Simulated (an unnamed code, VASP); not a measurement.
## One calculation of MoI, two programs

```xyz
2
Lattice="3.6233 0.0000 0.0000 0.0000 3.6233 0.0000 0.0000 0.0000 5.0421" Properties=species:S:1:pos:R:3 pbc="T T T"
Mo    1.8116    1.8116    2.5210
I     0.0000    0.0000    2.5210
```

The cell was built by a generator and needn't be a form met in nature.

Alike in both runs: task relaxation of cell and atoms; functional LDA; k mesh 7 × 7 × 5; occupations fermi-dirac, width 0.05 eV; no spin polarisation.

|  | VASP | unnamed code |
| --- | --- | --- |
| version | VASP 6.6.1 | unnamed code |
| potentials or method | VASP PAW LDA potentials, release 64 (Mo_sv, I) | unnamed-code PAW |
| plane-wave cutoff (eV) | 600 | 420 |
| valence electrons in the cell | 21 | 31 |

VASP gave:

```
gap on the k mesh at the Fermi level, each at its own relaxed structure (eV) : none
relaxed volume (Å³/atom)                                                     : 22.27
relaxed cell length with the largest relative difference (Å)                 : 3.083
energy change over the relaxation (meV/atom)                                 : -759
```

Q: Estimate the unnamed code's values.

A: gap on the k mesh at the Fermi level, each at its own relaxed structure (eV): none; relaxed volume (Å³/atom): 22.24; relaxed cell length with the largest relative difference (Å): 3.080; energy change over the relaxation (meV/atom): -762.

A gap of «none» marks a metal or a gap that the smearing closes. The two sets of potentials don't hold the same shells in valence.

Caveats: the volume moved by over 15 %; an odd number of electrons without spin polarisation forces a metal; a magnetic or distorted state may lie lower; the plane-wave basis is chosen anew once the cell has moved, so the energies of steps on either side of that aren't comparable (unnamed code); the PAW data sets come from PBE, with cores solved anew for the run's functional, which leaves a small shift of forces and pressure (unnamed code). Spin-orbit coupling is left out, which matters for the levels of I.

Time and hardware:

|  | VASP | unnamed code |
| --- | --- | --- |
| wall time | not given | 17 s |
| run on | 1 core | 2 threads |
| processor | AMD EPYC 7R43 (Zen 3) | Arm Neoverse V2 |
| launch command | `mpirun -np 1 vasp_std > vasp.out` | `dft run input.yaml --threads 2 --pin off --max-ram 5632MiB --backend cpu --events-out ev --progress --plain --runs-dir out` |

Each run was timed once on a host shared with other jobs, which can slow it. The unnamed code's time covers its whole relaxation, of 14 steps. The unnamed code was a development build. These times show the scale of the cost.
